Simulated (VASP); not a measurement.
OSZICAR of a VASP run on TlCl (CsCl type):

File OSZICAR:
```
       N       E                     dE             d eps       ncg     rms          rms(c)
DAV:   1     0.975633683731E+02    0.97563E+02   -0.99410E+03   576   0.123E+03
DAV:   2    -0.316306335047E+01   -0.10073E+03   -0.98715E+02   728   0.255E+02
DAV:   3    -0.674735012343E+01   -0.35843E+01   -0.35793E+01   608   0.448E+01
DAV:   4    -0.677176207365E+01   -0.24412E-01   -0.24411E-01   692   0.444E+00
DAV:   5    -0.677211183155E+01   -0.34976E-03   -0.34976E-03   662   0.513E-01    0.357E+00
DAV:   6    -0.649157162849E+01    0.28054E+00   -0.57951E-01   650   0.483E+00    0.219E+00
DAV:   7    -0.647170011296E+01    0.19872E-01   -0.10615E-01   614   0.186E+00    0.124E+00
DAV:   8    -0.646965756770E+01    0.20425E-02   -0.15073E-02   614   0.100E+00    0.194E-01
DAV:   9    -0.646941731499E+01    0.24025E-03   -0.13057E-03   662   0.233E-01    0.765E-02
DAV:  10    -0.646950321100E+01   -0.85896E-04   -0.21617E-04   578   0.935E-02    0.237E-02
DAV:  11    -0.646949995984E+01    0.32512E-05   -0.10348E-05   662   0.255E-02    0.108E-02
DAV:  12    -0.646949986586E+01    0.93983E-07   -0.19532E-06   558   0.112E-02
   1 F= -.48004221E+01 E0= -.48004221E+01  d E =-.480042E+01
       N       E                     dE             d eps       ncg     rms          rms(c)
DAV:   1    -0.940294832863E+01   -0.29334E+01   -0.55557E+01   560   0.648E+01    0.102E+01
DAV:   2    -0.669661651495E+01    0.27063E+01   -0.62078E+00   560   0.236E+01    0.305E+00
DAV:   3    -0.638869822803E+01    0.30792E+00   -0.11956E+00   566   0.973E+00    0.182E+00
DAV:   4    -0.638287567997E+01    0.58225E-02   -0.25822E-02   572   0.147E+00    0.903E-01
DAV:   5    -0.638227170372E+01    0.60398E-03   -0.40462E-03   596   0.533E-01    0.183E-01
DAV:   6    -0.638237693934E+01   -0.10524E-03   -0.38328E-04   698   0.162E-01    0.567E-02
DAV:   7    -0.638237793570E+01   -0.99635E-06   -0.10265E-05   584   0.280E-02    0.454E-02
DAV:   8    -0.638238253993E+01   -0.46042E-05   -0.12940E-05   608   0.324E-02    0.536E-03
DAV:   9    -0.638238272342E+01   -0.18349E-06   -0.18148E-06   540   0.105E-02
   2 F= -.49082219E+01 E0= -.49082219E+01  d E =-.107800E+00
```

Task: Which electronic solver shows in the log?

Result: It is blocked Davidson (ALGO = Normal, or the opening steps of other solvers). The INCAR had ALGO = Normal.

Task: Can the final energy be trusted as converged?

Result: The calculation finished and met its thresholds. It stopped with EDIFF = 1E-6, NELM = 100, NSW = 40 and EDIFFG = -0.02 after 2 ionic steps (PBEsol GGA, plane waves, VASP's PBE PAW potentials (set 64)). Energy and stress use the plane-wave basis of the starting cell.

The compound is TlCl in the CsCl type structure. This run relaxes it under an external pressure of 5 GPa. Symmetry was kept, so distortions that lower it aren't found.
